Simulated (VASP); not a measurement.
# K11Rb11Na10F32 (P1) in VASP: single point with PBE0

Aim: the single point of K11Rb11Na10F32 with PBE0.

Program: VASP 6.6.1. These are calculated values, not measurements. Logs are shortened: lines on timing, memory, paths and dates and some standing lists are left out, and cuts for length are marked.

## 1. The cell of the first run

The typed cell holds 64 atoms: a = 9.916 Å, b = 10.476 Å, c = 10.466 Å, α = 89.99°, β = 90.62°, γ = 90.50°.

## 2. Single point, PBE0

POSCAR

```
K11Rb11Na10F32
1.0
    9.9155777216     -0.0443329424     -0.0550462629
   -0.0443329424     10.4754996005      0.0009163709
   -0.0550462629      0.0009163709     10.4653955832
Rb F K Na
11 32 11 10
Direct
    0.9647977992      0.9949965742      0.9989305686
    0.9580870523      0.2522270272      0.2340713018
    0.2446339887      0.2456744878      0.9891265679
    0.2442562105      0.2534712623      0.4873430863
    0.9646488893      0.5097212914      1.0075025577
    0.2498093195      0.5043128751      0.2466754901
    0.5226895579      0.0033420385      0.0045285401
    0.5432855411      0.2475847702      0.2315483124
    0.4847585396      0.2577828634      0.7337151696
    0.5239924301      0.5035232915      0.0099954573
    0.7578869863      0.7680724081      0.5254014989
    0.2476058287      0.9837836022      0.9890984287
    0.2564430087      0.2422357988      0.2380987107
    0.9849648954     -0.0066122335      0.2650232314
    0.9742558620      0.2538355601      0.9694377678
    0.2511162056     -0.0010094552      0.4892261439
    0.2307567273      0.2000408949      0.7386032111
    0.0033428703      0.9578612686      0.7397541386
    0.9708095639      0.2656559196      0.5006793972
    0.2446062078      0.5099703769      0.9913626216
    0.2653987660      0.7595578522      0.2428748216
    0.9936318509      0.5121542474      0.2908596784
    0.0331597955      0.7510034481      0.0046761957
    0.2342993124      0.5073948817      0.5179936268
    0.2541796453      0.7685992207      0.7742613304
    0.9902231306      0.5365345008      0.7340085334
    0.0068913151      0.7400831398      0.4948593188
    0.7313491408      0.8901893464      0.8942350582
    0.7487861125      0.1092399051      0.1197386634
    0.5162702139      0.9802011672      0.2619092787
    0.5198574571      0.2539583287      0.9766666234
    0.7527156261      0.0333793313      0.4878974610
    0.7539491191      0.2786058965      0.7506677071
    0.4924954236      0.9983545941      0.7378661565
    0.5382432039      0.2659659520      0.4859664955
    0.7493155095      0.3926026421      0.1262388533
    0.7442612009      0.7735222803      0.2478545882
    0.5076246401      0.5398485870      0.2660849628
    0.4894371009      0.7533251999      0.0371825685
    0.7631675803      0.4971673070      0.5306841087
    0.7408233061      0.6060776524      0.9048551166
    0.5118179635      0.5182989102      0.7397624149
    0.5049277236      0.7554831402      0.4847657554
    0.2518894281     -0.0016069472      0.2407725855
    0.0064160545      0.0067686493      0.5046574807
    1.0057719804      0.2902943597      0.7378261686
    0.0110728449      0.7551972399      0.2509420141
    0.2521688843      0.5321982624      0.7573545645
    0.2550701521      0.7592223256      0.5113776451
    0.4980558975      0.0066577621      0.4972895825
    0.7579344000      0.0384799715      0.7283299758
    0.7506889034      0.5414867386      0.2973680663
    0.4956849811      0.5118386923      0.5020769251
    0.5226747329      0.7607313050      0.7934849682
    0.2444309376      0.9864313444      0.7679599881
    0.2586041773      0.7628877747      0.0137192188
    1.0030382737      0.5226253078      0.5091685077
    0.0257685698      0.7526898120      0.7909094028
    0.7490169217      0.9813287042      0.2777509691
    0.7480939683      0.2568821637      0.9753577025
    0.7546691817      0.2762339732      0.5305516549
    0.4926470342      0.7612097223      0.2587536339
    0.7185305039      0.7542770166      0.0396229623
    0.7491669208      0.4941994920      0.7380207600
```

INCAR.step1

```
SYSTEM = K11Rb11Na10F32
PREC = Accurate
ENCUT = 520
EDIFF = 1E-5
ISMEAR = -1
SIGMA = 0.025
LREAL = Auto
LASPH = .TRUE.
NELM = 60
ALGO = Normal
ISIF = 2
LWAVE = .TRUE.
LCHARG = .FALSE.
GGA = PE
NBANDS = 284
LUSENCCL = .FALSE.
```

INCAR.step2

```
SYSTEM = K11Rb11Na10F32
PREC = Accurate
ENCUT = 520
EDIFF = 1E-7
ISMEAR = -1
SIGMA = 0.025
LREAL = Auto
LASPH = .TRUE.
NELM = 60
ALGO = Normal
ISIF = 2
LWAVE = .FALSE.
LCHARG = .FALSE.
GGA = PE
LHFCALC = .TRUE.
AEXX = 0.25
PRECFOCK = Fast
ISTART = 1
NBANDS = 284
LUSENCCL = .FALSE.
```

KPOINTS

```
Automatic mesh
0
G
  1 1 1
  0 0 0
```

Potentials or basis: VASP PAW PBE potentials, release 64 (Rb_sv, F, K_sv, Na_pv).

Run with:

```console
$ cat potpaw_PBE.64/Rb_sv/POTCAR potpaw_PBE.64/F/POTCAR potpaw_PBE.64/K_sv/POTCAR potpaw_PBE.64/Na_pv/POTCAR > POTCAR
$ cp INCAR.step1 INCAR
$ mpirun -np 1 vasp_gam > vasp.out
$ cp INCAR.step2 INCAR
$ mpirun -np 1 vasp_gam > vasp.out
```

OUTCAR:

```text
SYSTEM = K11Rb11Na10F32
   PREC = Accurate
   ENCUT = 520
   EDIFF = 1E-7
   ISMEAR = -1
   LREAL = Auto
   LASPH = .TRUE.
   NELM = 60
   ISIF = 2
   GGA = PE
   LHFCALC = .TRUE.
   AEXX = 0.25
   PRECFOCK = Fast
   ISTART = 1

 ion  position               nearest neighbor table
   1  0.965  0.995  0.999-  23 2.65  15 2.73  28 2.77  18 2.77  29 2.78  14 2.79  12 2.81  58 3.41
                            60 3.51  51 3.51  63 3.52  59 3.64   2 3.65  47 3.67  55 3.70  44 3.79
   2  0.958  0.252  0.234-  14 2.75  15 2.78  36 2.78  19 2.80  22 2.81  29 2.81  13 2.96  60 3.40
                            59 3.53   5 3.59   1 3.65  61 3.73  52 3.74   3 3.85  45 3.85   4 3.86
   3  0.245  0.246  0.989-  13 2.61  17 2.67  15 2.69  31 2.73  12 2.74  20 2.77  46 3.55  55 3.57
                             9 3.60  44 3.69   7 3.77   1 3.81   6 3.82   2 3.85  10 3.86  48 3.86
   4  0.244  0.253  0.487-  13 2.62  16 2.67  24 2.68  17 2.69  19 2.72  35 2.92  45 3.49   9 3.49
                            46 3.57  50 3.62   6 3.64  53 3.67  44 3.72  57 3.72   2 3.86   8 4.02
   5  0.965  0.510  0.008-  23 2.61  41 2.66  15 2.71  36 2.76  20 2.78  26 2.89  22 2.98  60 3.41
                            58 3.46  64 3.52  63 3.57   2 3.59  47 3.64  46 3.67  52 3.74   6 3.76
   6  0.250  0.504  0.247-  38 2.59  22 2.59  20 2.67  21 2.68  13 2.75  24 2.85  47 3.55  62 3.60
                            53 3.60   4 3.64  56 3.65  10 3.70  57 3.70   5 3.76   3 3.82  49 3.85
   7  0.523  0.003  0.005-  31 2.64  39 2.66  28 2.67  30 2.71  12 2.74  29 2.76  34 2.80  63 3.28
                            54 3.37  60 3.47   8 3.50  56 3.62  59 3.62  44 3.67  62 3.69  55 3.69
   8  0.543  0.248  0.232-  35 2.67  31 2.68  36 2.77  29 2.78  30 2.83  13 2.85  38 3.11  60 3.38
                             7 3.50  59 3.50  10 3.55  52 3.75  61 3.76  50 3.78   3 3.88  44 3.88
   9  0.485  0.258  0.734-  31 2.56  17 2.59  35 2.65  33 2.68  34 2.72  42 2.74  61 3.44   4 3.49
[... 4 lines left out ...]
                            51 3.54  57 3.56  50 3.61  64 3.63  54 3.67  53 3.73  62 3.81  58 3.83
  12  0.248  0.984  0.989-  55 2.31  56 2.33  44 2.64   7 2.74   3 2.74   1 2.81
  13  0.256  0.242  0.238-  44 2.55   3 2.61   4 2.62   6 2.75   8 2.85   2 2.96
  14  0.985  0.993  0.265-  59 2.35  47 2.52  45 2.52  44 2.66   2 2.75   1 2.79
  15  0.974  0.254  0.969-  60 2.24  46 2.48   3 2.69   5 2.71   1 2.73   2 2.78
  16  0.251  0.999  0.489-  45 2.44  50 2.45  49 2.52  44 2.60   4 2.67
  17  0.231  0.200  0.739-  55 2.26  46 2.43   9 2.59   3 2.67   4 2.69
  18  0.003  0.958  0.740-  58 2.23  45 2.51  51 2.58   1 2.77  11 3.84
  19  0.971  0.266  0.501-  61 2.17  46 2.52   4 2.72  45 2.74   2 2.80
  20  0.245  0.510  0.991-  48 2.46   6 2.67   3 2.77  10 2.78   5 2.78
  21  0.265  0.760  0.243-  62 2.26  44 2.51  47 2.52   6 2.68  49 2.81
  22  0.994  0.512  0.291-  57 2.29  52 2.43  47 2.58   6 2.59   2 2.81   5 2.98
  23  0.033  0.751  0.005-  58 2.24  56 2.24  47 2.59   5 2.61   1 2.65
  24  0.234  0.507  0.518-  57 2.30  48 2.52  53 2.60  49 2.65   4 2.68   6 2.85
  25  0.254  0.769  0.774-  58 2.28  55 2.29  48 2.48  54 2.67  49 2.75
  26  0.990  0.537  0.734-  46 2.59  48 2.61   5 2.89
  27  0.007  0.740  0.495-  57 2.28  49 2.47  11 2.51  47 2.56  45 2.80
  28  0.731  0.890  0.894-  63 2.09  51 2.35   7 2.67  54 2.67   1 2.77
  29  0.749  0.109  0.120-  59 2.13  60 2.16   7 2.76   1 2.78   8 2.78   2 2.81
  30  0.516  0.980  0.262-  62 2.30  59 2.31  50 2.49  44 2.64   7 2.71   8 2.83
  31  0.520  0.254  0.977-  60 2.26   9 2.56  10 2.64   7 2.64   8 2.68   3 2.73
  32  0.753  0.033  0.488-  59 2.27  51 2.52  45 2.54  50 2.54  11 2.81
  33  0.754  0.279  0.751-  64 2.26  61 2.30  46 2.50  51 2.53   9 2.68
  34  0.492  0.998  0.738-  50 2.52  54 2.58  51 2.66   9 2.72   7 2.80
  35  0.538  0.266  0.486-  61 2.19  53 2.62   9 2.65   8 2.67  50 2.74   4 2.92
  36  0.749  0.393  0.126-  60 2.12  52 2.37   5 2.76   8 2.77   2 2.78  10 2.79
  37  0.744  0.774  0.248-  59 2.20  63 2.20  52 2.49  47 2.65  11 2.91
  38  0.508  0.540  0.266-  62 2.33  52 2.43  53 2.49   6 2.59  10 2.71   8 3.11
  39  0.489  0.753  0.037-  63 2.27  56 2.30  62 2.32  54 2.58  10 2.66   7 2.66
  40  0.763  0.497  0.531-  64 2.18  61 2.32  52 2.49  53 2.67  11 2.84
  41  0.741  0.606  0.905-  64 2.11  63 2.11  10 2.65   5 2.66
  42  0.512  0.518  0.740-  53 2.49  48 2.59  54 2.60   9 2.74  10 2.83
  43  0.505  0.755  0.485-  49 2.50  11 2.54  53 2.56  50 2.64
  44  0.252  0.998  0.241-  21 2.51  13 2.55  16 2.60  30 2.64  12 2.64  14 2.66  47 3.48  50 3.61
                             7 3.67   3 3.69  45 3.70   4 3.72  49 3.78   1 3.79   8 3.88   2 3.96
  45  0.006  0.007  0.505-  16 2.44  18 2.51  14 2.52  32 2.54  19 2.74  27 2.80  51 3.44   4 3.49
                            11 3.50  49 3.59  44 3.70  47 3.74   2 3.85
  46  0.006  0.290  0.738-  17 2.43  15 2.48  33 2.50  19 2.52  26 2.59  61 3.29  48 3.51   3 3.55
                             4 3.57  51 3.59   5 3.67   1 4.15   9 4.77
  47  0.011  0.755  0.251-  14 2.52  21 2.52  27 2.56  22 2.58  23 2.59  37 2.65  52 3.44  44 3.48
[... 267 lines left out ...]
   ISPIN  =      1    spin polarized calculation?
   LNONCOLLINEAR =      F non collinear calculations
   LSORBIT =      F    spin-orbit coupling
   LASPH  =      T    aspherical Exc in radial PAW
   ENCUT  =  520.0 eV  38.22 Ry    6.18 a.u.  18.44 19.48 19.46*2*pi/ulx,y,z
   NELM   =     60;   NELMIN=  2; NELMDL=  0     # of ELM steps
   EDIFF  = 0.1E-06   stopping-criterion for ELM
   LREAL  =      T    real-space projection
   EDIFFG = 0.1E-05   stopping-criterion for IOM
   NSW    =      0    number of steps for IOM
   IBRION =     -1    ionic relax: 0-MD 1-quasi-New 2-CG
   NFREE  =      0    steps in history (QN), initial steepest desc. (CG)
   ISIF   =      2    stress and relaxation
   ISYM   =      3    0-nonsym 1-usesym 2-fastsym
   POTIM  = 0.5000    time-step for ionic-motion
   TEBEG  =    0.0;   TEEND  =   0.0 temperature during run
   PSTRESS=    0.0 pullay stress
   NELECT =     492.0000    total number of electrons
   NUPDOWN=      -1.0000    fix difference up-down
   EMIN   =  10.00;   EMAX   =-10.00  energy-range for DOS
   EFERMI =   0.00;   METHOD = LEGACY
   ISMEAR =    -1;   SIGMA  =   0.03  broadening in eV -4-tet -1-fermi 0-gaus
   EFERMI_NEDOS =   21; number of points for ismear=-14 and -15
   IALGO  =     38    algorithm
   IMIX   =      1    mixing-type and parameters
     AMIX     =   0.40;   BMIX     =  1.00
     AMIX_MAG =   1.60;   BMIX_MAG =  1.00
  volume/ion in A,a.u.               =      16.98       114.62
  Fermi-wavevector in a.u.,A,eV,Ry     =   1.256958  2.375306 21.496428  1.579943
  Thomas-Fermi vector in A             =   2.390640
   LORBIT       =      0    0 simple, 1 ext, 2 COOP (PROOUT), +10 PAW based schemes
   GGA     = PE    functional components
   LHFCALC =     T    Hartree Fock is set to
   PRECFOCK=fast      Normal, Fast or Accurate (Low or Medium for compatibility)
   ENCUT4O =  -1.0   cutoff for four orbital integrals eV
   NKREDX  =     1    reduce k-point grid by
   NKREDY  =     1    reduce k-point grid by
   NKREDZ  =     1    reduce k-point grid by
   AEXX    =    0.2500 exact exchange contribution
   HFSCREEN=    0.0000 screening length (either q_TF or 0.3 A-1)
   HFSCREENC=   0.0000 screening length for correlation (either q_TF or 0.3 A-1)
   ENCUTFOCK=  -1.0 apply spherical cutoff to Coloumb kernel
   IVDW    =     0    specifies the selected vdW correction
   LEPSILON=     F    determine dielectric tensor
   LRPA    =     F    only Hartree local field effects (RPA)
 non-spin polarized calculation
  energy-cutoff  :      520.00
  volume of cell :     1086.99
 maximum number of plane-waves:     14652
 NGX is ok and might be reduce to    80
  NGX = 40; NGY = 40; NGZ = 40

 number of electron     492.0000011 magnetization

 Free energy of the ion-electron system (eV)
  ---------------------------------------------------
  ext. energy  EPLUGINS =         0.00000000
  ---------------------------------------------------
  free energy    TOTEN  =      -331.42704837 eV

  energy without entropy =     -331.42704837  energy(sigma->0) =     -331.42704837

 E-fermi :  -3.2856     XC(G=0):  -6.8705

 val. band max:       -3.9101587565   @ k =   0.0000   0.0000   0.0000
 cond. band min:       4.5358403657   @ k =   0.0000   0.0000   0.0000
 fundamental gap:      8.4459991222
 Fermi energy:        -3.2855761760

 k-point     1 :       0.0000    0.0000    0.0000
  band No.  band energies     occupation
      1     -32.1751      2.00000
      2     -31.9742      2.00000
      3     -31.9274      2.00000
      4     -31.8734      2.00000
      5     -31.6926      2.00000
      6     -31.5879      2.00000
[... 250 lines left out ...]
    257       7.0904      0.00000
    258       7.1855      0.00000
 [bands above 258 left out]

------------------------ aborting loop because EDIFF is reached ----------------------------------------

  FORCE on cell =-STRESS in cart. coord.  units (eV):
  Direction    XX          YY          ZZ          XY          YZ          ZX
  --------------------------------------------------------------------------------------
  -------------------------------------------------------------------------------------
  Total       30.8038002     29.7248107     30.1252095     -0.3022101     -0.1179447     -0.0062203
  in kB       45.4032943     43.8129165     44.4030848     -0.4454429     -0.1738447     -0.0091684
  external PRESSURE =      44.5397652 kB  Pullay stress =       0.0000000 kB

 VOLUME and BASIS-vectors are now :
 -----------------------------------------------------------------------------
  energy-cutoff  :      520.00
  volume of cell :     1086.99
      direct lattice vectors                 reciprocal lattice vectors
     9.915577722 -0.044332942 -0.055046263     0.100856264  0.000426783  0.000530450
    -0.044332942 10.475499600  0.000916371     0.000426783  0.095462648 -0.000006114
    -0.055046263  0.000916371 10.465395583     0.000530450 -0.000006114  0.095555796

 POSITION                                       TOTAL-FORCE (eV/Angst)
 -----------------------------------------------------------------------------------
      9.46743     10.38123     10.40201         0.015992      0.024250      0.014180
      9.47592      2.59994      2.39714         0.034751      0.000213      0.081194
      2.36035      2.56362     10.33836         0.009606      0.019645     -0.002782
      2.38388      2.64486      5.08703         0.037934      0.023353     -0.014061
      9.54204      5.29683      0.02588         0.032184     -0.027366      0.037572
      2.44107      5.27208      2.56827        -0.001625     -0.045765      0.009909
[... 56 lines left out ...]
      7.08902      7.86961      0.37581         0.069983     -0.001870      0.095702
      7.36589      5.14445      7.68289         0.009566      0.009924      0.001206
 -----------------------------------------------------------------------------------
    total drift:                               -0.020278     -0.053251      0.051668

  FREE ENERGIE OF THE ION-ELECTRON SYSTEM (eV)
  ---------------------------------------------------
  free  energy   TOTEN  =      -331.4270483675 eV

  energy  without entropy=     -331.4270483675  energy(sigma->0) =     -331.42704837
```

Run time: 5.1 min. Hardware: 1 × NVIDIA H100 80GB with 1 thread of Intel Xeon Platinum 8481C at 2.70GHz (Sapphire Rapids), shared host; peak memory 1.8 GiB.

Results:

```yaml
Free_energy: -331.4270 eV
Pressure: 4.5 GPa
Largest_force: 0.201 eV/Å
Band_gap_on_the_k_mesh: 8.45 eV
```

Forces on the atoms (eV/Å):
```
Rb   0.016  0.024  0.014
Rb   0.035  0.000  0.081
Rb   0.010  0.020 -0.003
Rb   0.038  0.023 -0.014
Rb   0.032 -0.027  0.038
Rb  -0.002 -0.046  0.010
Rb  -0.044  0.033 -0.007
Rb  -0.016  0.037  0.096
Rb  -0.020  0.030 -0.028
Rb  -0.060 -0.029 -0.010
Rb   0.000  0.018  0.200
F   -0.014 -0.039 -0.032
F   -0.011  0.027  0.001
F   -0.024  0.043 -0.023
F   -0.010 -0.034  0.024
F    0.001  0.005  0.098
F   -0.003 -0.038 -0.014
F    0.048  0.003  0.023
F   -0.011  0.056 -0.067
F    0.002  0.060  0.026
F    0.053 -0.027 -0.004
F    0.046 -0.061  0.023
F   -0.040 -0.004 -0.033
F   -0.062 -0.021 -0.011
F   -0.004  0.086  0.023
F   -0.057  0.097 -0.035
F    0.000 -0.002  0.112
F    0.086 -0.088 -0.012
F    0.012 -0.051 -0.006
F    0.018 -0.032 -0.025
F    0.011 -0.010 -0.006
F   -0.005  0.105 -0.089
F   -0.040  0.055  0.048
F   -0.081 -0.003  0.022
F    0.003 -0.010 -0.051
F   -0.001  0.001 -0.033
F   -0.028  0.064 -0.022
F   -0.038  0.001 -0.040
F   -0.052 -0.019  0.064
F    0.044 -0.031  0.026
F    0.066  0.037 -0.069
F    0.048  0.005  0.029
F   -0.007  0.010  0.014
K   -0.015  0.035 -0.031
K   -0.007  0.024  0.019
K    0.034 -0.018 -0.021
K   -0.030 -0.018 -0.036
K    0.004 -0.137 -0.014
K    0.018 -0.022  0.030
K    0.008  0.041  0.023
K    0.003  0.057 -0.036
K   -0.006  0.005  0.040
K   -0.016 -0.025 -0.013
K    0.039 -0.041 -0.146
Na   0.007 -0.005 -0.060
Na   0.026 -0.041 -0.011
Na  -0.011 -0.060  0.017
Na  -0.091 -0.040 -0.055
Na   0.008  0.007  0.035
Na  -0.010 -0.004 -0.122
Na  -0.008 -0.033 -0.062
Na   0.032 -0.004  0.011
Na   0.070 -0.002  0.096
Na   0.010  0.010  0.001
```

Stress tensor (GPa, compression positive):
```
 4.54 -0.04  0.00
-0.04  4.38 -0.02
 0.00 -0.02  4.44
```

Caveat: the k points lie up to 0.63 Å⁻¹ apart; the PAW data sets were made with another functional, which shifts forces and pressure a little. A k mesh can miss the band edges.
